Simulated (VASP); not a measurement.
# SbPb (Fm-3m) in VASP: a series of runs

The runs below take SbPb through single point, relaxation of cell and atoms, with PBEsol.

All numbers are computed with VASP 6.6.1; they aren't measurements. Logs are shortened: lines on timing, memory, paths and dates and some standing lists are left out, and cuts for length are marked.

## (1) Starting point

Symmetry: Fm-3m, No. 225, cubic system. The conventional cell has a = 6.265 Å, b = 6.265 Å, c = 6.265 Å, α = 90.00°, β = 90.00°, γ = 90.00°. Around Pb (site symmetry m-3m) lie 6 Sb at 3.13 Å. Sb (site symmetry m-3m) is surrounded by 6 Pb at 3.13 Å.

The cell was built by a generator and needn't be a form met in nature.

## (2) Single point, PBEsol

INCAR

```
SYSTEM = SbPb
PREC = Accurate
ENCUT = 520
EDIFF = 1E-6
ISMEAR = -1
SIGMA = 0.1
LREAL = .False.
LASPH = .True.
NELM = 80
ALGO = Normal
ISIF = 2
LWAVE = .False.
LCHARG = .True.
GGA = PS
LELF = .True.
LVHAR = .True.
NBANDS = 16
```

KPOINTS

```
Automatic mesh
0
Gamma
  5 5 5
  0 0 0
```

POSCAR

```
SbPb
1.0
    0.0000000000      3.1326428476      3.1326428476
    3.1326428476      0.0000000000      3.1326428476
    3.1326428476      3.1326428476      0.0000000000
Pb Sb
1 1
Direct
    0.0000000000      0.0000000000      0.0000000000
    0.5000000000      0.5000000000      0.5000000000
```

Potentials or basis: VASP PAW PBE potentials, release 64 (Pb_d, Sb).

Started as:

```console
> cat potpaw_PBE.64/Pb_d/POTCAR potpaw_PBE.64/Sb/POTCAR > POTCAR
> mpirun -np 1 vasp_std > vasp.out
```

OUTCAR:

```text
SYSTEM = SbPb
   PREC = Accurate
   ENCUT = 520
   EDIFF = 1E-6
   ISMEAR = -1
   LREAL = .False.
   LASPH = .True.
   NELM = 80
   ISIF = 2
   GGA = PS

 ion  position               nearest neighbor table
   1  0.000  0.000  0.000-   2 3.13   2 3.13   2 3.13   2 3.13   2 3.13   2 3.13
   2  0.500  0.500  0.500-   1 3.13   1 3.13   1 3.13   1 3.13   1 3.13   1 3.13

  LATTYP: Found a face centered cubic cell.
 ALAT       =     6.2652856952

  Lattice vectors:

 A1 = (   0.0000000000,   3.1326428476,   3.1326428476)
 A2 = (   3.1326428476,   0.0000000000,   3.1326428476)
 A3 = (   3.1326428476,   3.1326428476,   0.0000000000)

Analysis of symmetry for initial positions (statically):
=====================================================================
 Subroutine PRICEL returns:
 Original cell was already a primitive cell.

 Routine SETGRP: Setting up the symmetry group for a
 face centered cubic supercell.

 Subroutine GETGRP returns: Found 48 space group operations
 (whereof 48 operations were pure point group operations)
 out of a pool of 48 trial point group operations.

The static configuration has the point symmetry O_h .

Analysis of symmetry for dynamics (positions and initial velocities):
=====================================================================
 Subroutine PRICEL returns:
 Original cell was already a primitive cell.

 Routine SETGRP: Setting up the symmetry group for a
 face centered cubic supercell.

 Subroutine GETGRP returns: Found 48 space group operations
 (whereof 48 operations were pure point group operations)
 out of a pool of 48 trial point group operations.

The dynamic configuration has the point symmetry O_h .

 Subroutine INISYM returns: Found 48 space group operations
 (whereof 48 operations are pure point group operations),
 and found     1 'primitive' translations

----------------------------------------------------------------------------------------

                                     Primitive cell

  volume of cell :      61.4841

  direct lattice vectors                    reciprocal lattice vectors
     0.000000000  3.132642848  3.132642848    -0.159609641  0.159609641  0.159609641
     3.132642848  0.000000000  3.132642848     0.159609641 -0.159609641  0.159609641
     3.132642848  3.132642848  0.000000000     0.159609641  0.159609641 -0.159609641

  length of vectors
     4.430226001  4.430226001  4.430226001     0.276452007  0.276452007  0.276452007

  position of ions in fractional coordinates (direct lattice)
     0.000000000  0.000000000  0.000000000
     0.500000000  0.500000000  0.500000000

  ion indices of the primitive-cell ions
   primitive index   ion index
                 1           1
                 2           2

----------------------------------------------------------------------------------------

 KPOINTS: Automatic mesh

Automatic generation of k-mesh.
 Grid dimensions read from file:
 generate k-points for:    5    5    5

 Generating k-lattice:

  Cartesian coordinates                     Fractional coordinates (reciprocal lattice)
    -0.031921928  0.031921928  0.031921928     0.200000000  0.000000000  0.000000000
     0.031921928 -0.031921928  0.031921928     0.000000000  0.200000000  0.000000000
     0.031921928  0.031921928 -0.031921928     0.000000000  0.000000000  0.200000000

  Length of vectors
     0.055290401  0.055290401  0.055290401

  Shift w.r.t. Gamma in fractional coordinates (k-lattice)
     0.000000000  0.000000000  0.000000000

 Subroutine IBZKPT returns following result:
 ===========================================

 Found     10 irreducible k-points:

 Following reciprocal coordinates:
            Coordinates               Weight
  0.000000  0.000000  0.000000      1.000000
  0.200000  0.000000  0.000000      8.000000
  0.400000  0.000000  0.000000      8.000000
  0.200000  0.200000  0.000000      6.000000
  0.400000  0.200000  0.000000     24.000000
 -0.400000  0.200000  0.000000     24.000000
 -0.200000  0.200000  0.000000     12.000000
  0.400000  0.400000  0.000000      6.000000
 -0.400000  0.400000  0.000000     12.000000
 -0.400000  0.400000  0.200000     24.000000
   k-points           NKPTS =     10   k-points in BZ     NKDIM =     10   number of bands    NBANDS=     16
   number of dos      NEDOS =    301   number of ions     NIONS =      2
   total plane-waves  NPLWV =  46656
   dimension x,y,z NGX =    36 NGY =   36 NGZ =   36
   dimension x,y,z NGXF=    72 NGYF=   72 NGZF=   72
   ions per type =               1   1
   NGX,Y,Z   is equivalent  to a cutoff of  13.51, 13.51, 13.51 a.u.
   NGXF,Y,Z  is equivalent  to a cutoff of  27.02, 27.02, 27.02 a.u.
 SYSTEM =  SbPb
   PREC   = accura    normal or accurate (medium, high low for compatibility)
   ISTART =      0    job   : 0-new  1-cont  2-samecut
   ICHARG =      2    charge: 1-file 2-atom 10-const
   ISPIN  =      1    spin polarized calculation?
   LNONCOLLINEAR =      F non collinear calculations
   LSORBIT =      F    spin-orbit coupling
   LASPH  =      T    aspherical Exc in radial PAW
   ENCUT  =  520.0 eV  38.22 Ry    6.18 a.u.   8.24  8.24  8.24*2*pi/ulx,y,z
   NELM   =     80;   NELMIN=  2; NELMDL= -5     # of ELM steps
   EDIFF  = 0.1E-05   stopping-criterion for ELM
   LREAL  =      F    real-space projection
   EDIFFG = 0.1E-04   stopping-criterion for IOM
   NSW    =      0    number of steps for IOM
   IBRION =     -1    ionic relax: 0-MD 1-quasi-New 2-CG
   NFREE  =      0    steps in history (QN), initial steepest desc. (CG)
   ISIF   =      2    stress and relaxation
   ISYM   =      2    0-nonsym 1-usesym 2-fastsym
   POTIM  = 0.5000    time-step for ionic-motion
   TEBEG  =    0.0;   TEEND  =   0.0 temperature during run
   PSTRESS=    0.0 pullay stress
   NELECT =      19.0000    total number of electrons
   NUPDOWN=      -1.0000    fix difference up-down
   EMIN   =  10.00;   EMAX   =-10.00  energy-range for DOS
   EFERMI =   0.00;   METHOD = LEGACY
   ISMEAR =    -1;   SIGMA  =   0.10  broadening in eV -4-tet -1-fermi 0-gaus
   EFERMI_NEDOS =   21; number of points for ismear=-14 and -15
   IALGO  =     38    algorithm
   IMIX   =      4    mixing-type and parameters
     AMIX     =   0.40;   BMIX     =  1.00
     AMIX_MAG =   1.60;   BMIX_MAG =  1.00
  volume/ion in A,a.u.               =      30.74       207.46
  Fermi-wavevector in a.u.,A,eV,Ry     =   1.106807  2.091562 16.667426  1.225021
  Thomas-Fermi vector in A             =   2.243313
   LORBIT       =      0    0 simple, 1 ext, 2 COOP (PROOUT), +10 PAW based schemes
   GGA     = PS    functional components
   LHFCALC =     F    Hartree Fock is set to
   AEXX    =    0.0000 exact exchange contribution
   IVDW    =     0    specifies the selected vdW correction
   LEPSILON=     F    determine dielectric tensor
   LRPA    =     F    only Hartree local field effects (RPA)
 non-spin polarized calculation
  energy-cutoff  :      520.00
  volume of cell :       61.48
 maximum number of plane-waves:      1667
 NGX is ok and might be reduce to    36
   NGX = 17   NGY = 17   NGZ = 17

 number of electron      18.9999999 magnetization

 Free energy of the ion-electron system (eV)
  ---------------------------------------------------
  ext. energy  EPLUGINS =         0.00000000
  ---------------------------------------------------
  free energy    TOTEN  =        -8.40444600 eV

  energy without entropy =       -8.34970866  energy(sigma->0) =       -8.37707733

 E-fermi :   6.5441     XC(G=0):  -9.8921

 val. band max:        6.4127485761   @ k =   0.4000   0.0000   0.0000
 cond. band min:       6.6025869034   @ k =   0.2000   0.0000   0.0000
 fundamental gap:      0.1898383273
 Fermi energy:         6.5441202655

 k-point     1 :       0.0000    0.0000    0.0000
  band No.  band energies     occupation
      1     -10.1963      2.00000
      2     -10.1963      2.00000
      3     -10.1710      2.00000
      4     -10.1710      2.00000
      5     -10.1710      2.00000
      6      -5.3178      2.00000
[... 8 lines left out ...]
     15      12.3302      0.00000
     16      12.3302      0.00000

 k-point     2 :       0.2000    0.0000    0.0000
  band No.  band energies     occupation
      1     -10.2035      2.00000
      2     -10.2035      2.00000
      3     -10.1702      2.00000
      4     -10.1633      2.00000
      5     -10.1633      2.00000
      6      -4.8773      2.00000
[... 8 lines left out ...]
     15      13.1094      0.00000
     16      13.1094      0.00000

 k-point     3 :       0.4000    0.0000    0.0000
  band No.  band energies     occupation
      1     -10.2171      2.00000
      2     -10.2171      2.00000
      3     -10.1694      2.00000
      4     -10.1489      2.00000
      5     -10.1489      2.00000
      6      -3.5843      2.00000
[... 8 lines left out ...]
     15      15.1500      0.00000
     16      15.1500      0.00000

 k-point     4 :       0.2000    0.2000    0.0000
  band No.  band energies     occupation
      1     -10.2207      2.00000
      2     -10.1906      2.00000
      3     -10.1765      2.00000
      4     -10.1584      2.00000
      5     -10.1584      2.00000
      6      -4.7326      2.00000
[... 8 lines left out ...]
     15      14.3072      0.00000
     16      14.3072      0.00000

 k-point     5 :       0.4000    0.2000    0.0000
  band No.  band energies     occupation
      1     -10.2381      2.00000
      2     -10.1973      2.00000
      3     -10.1741      2.00000
      4     -10.1499      2.00000
      5     -10.1449      2.00000
      6      -3.7478      2.00000
[... 8 lines left out ...]
     15      15.9807      0.00000
     16      16.1954      0.00000

 k-point     6 :      -0.4000    0.2000    0.0000
  band No.  band energies     occupation
      1     -10.2324      2.00000
      2     -10.2113      2.00000
      3     -10.1635      2.00000
      4     -10.1518      2.00000
      5     -10.1446      2.00000
      6      -2.6721      2.00000
[... 8 lines left out ...]
     15      14.5561      0.00000
     16      15.0054      0.00000

 k-point     7 :      -0.2000    0.2000    0.0000
  band No.  band energies     occupation
      1     -10.2141      2.00000
      2     -10.2115      2.00000
      3     -10.1670      2.00000
      4     -10.1570      2.00000
      5     -10.1536      2.00000
      6      -4.1539      2.00000
[... 8 lines left out ...]
     15      13.2646      0.00000
     16      15.7343      0.00000

 k-point     8 :       0.4000    0.4000    0.0000
  band No.  band energies     occupation
      1     -10.2693      2.00000
      2     -10.1853      2.00000
      3     -10.1813      2.00000
      4     -10.1361      2.00000
      5     -10.1361      2.00000
      6      -3.2164      2.00000
[... 8 lines left out ...]
     15      16.6053      0.00000
     16      16.7346      0.00000

 k-point     9 :      -0.4000    0.4000    0.0000
  band No.  band energies     occupation
      1     -10.2646      2.00000
      2     -10.1904      2.00000
      3     -10.1777      2.00000
      4     -10.1395      2.00000
      5     -10.1356      2.00000
      6      -2.4948      2.00000
[... 8 lines left out ...]
     15      16.1164      0.00000
     16      16.1619      0.00000

 k-point    10 :      -0.4000    0.4000    0.2000
  band No.  band energies     occupation
      1     -10.2498      2.00000
      2     -10.2001      2.00000
      3     -10.1682      2.00000
      4     -10.1519      2.00000
      5     -10.1363      2.00000
      6      -2.6611      2.00000
[... 8 lines left out ...]
     15      14.3321      0.00000
     16      16.8925      0.00000

------------------------ aborting loop because EDIFF is reached ----------------------------------------

  FORCE on cell =-STRESS in cart. coord.  units (eV):
  Direction    XX          YY          ZZ          XY          YZ          ZX
  --------------------------------------------------------------------------------------
  -------------------------------------------------------------------------------------
  Total       -0.0226760     -0.0226760     -0.0226760      0.0000000      0.0000000     -0.0000000
  in kB       -0.5908995     -0.5908995     -0.5908995      0.0000000      0.0000000     -0.0000000
  external PRESSURE =      -0.5908995 kB  Pullay stress =       0.0000000 kB

 VOLUME and BASIS-vectors are now :
 -----------------------------------------------------------------------------
  energy-cutoff  :      520.00
  volume of cell :       61.48
      direct lattice vectors                 reciprocal lattice vectors
     0.000000000  3.132642848  3.132642848    -0.159609641  0.159609641  0.159609641
     3.132642848  0.000000000  3.132642848     0.159609641 -0.159609641  0.159609641
     3.132642848  3.132642848  0.000000000     0.159609641  0.159609641 -0.159609641

 POSITION                                       TOTAL-FORCE (eV/Angst)
 -----------------------------------------------------------------------------------
      0.00000      0.00000      0.00000         0.000000      0.000000      0.000000
      3.13264      3.13264      3.13264         0.000000      0.000000      0.000000
 -----------------------------------------------------------------------------------
    total drift:                               -0.000000      0.000000      0.000000

  FREE ENERGIE OF THE ION-ELECTRON SYSTEM (eV)
  ---------------------------------------------------
  free  energy   TOTEN  =        -8.4044460030 eV

  energy  without entropy=       -8.3497086638  energy(sigma->0) =       -8.37707733
```

Wall time 8.3 s (1 thread of AMD EPYC 9R45 (Zen 5), shared host); peak memory 0.17 GiB.

Results:

| Quantity | Value |
| --- | --- |
| Free energy | -8.4044 eV |
| Pressure | -0.1 GPa |
| Band gap on the k mesh | none (metal or under the smearing width) |

Levels at points of the mesh, in eV from the Fermi level:
| k point | band 5 | band 6 | band 7 | band 8 | band 9 | band 10 | band 11 | band 12 | band 13 | band 14 |
| --- | --- | --- | --- | --- | --- | --- | --- | --- | --- | --- |
| (0.00, 0.00, 0.00) | -16.72 | -11.86 | -3.96 | -0.71 | -0.71 | -0.71 | 4.59 | 4.59 | 4.59 | 5.79 |

Caveat: the PAW data sets were made with another functional, which shifts forces and pressure a little. Spin-orbit coupling is left out, which matters for the levels of Pb, Sb.

[end of part 1 of 2]
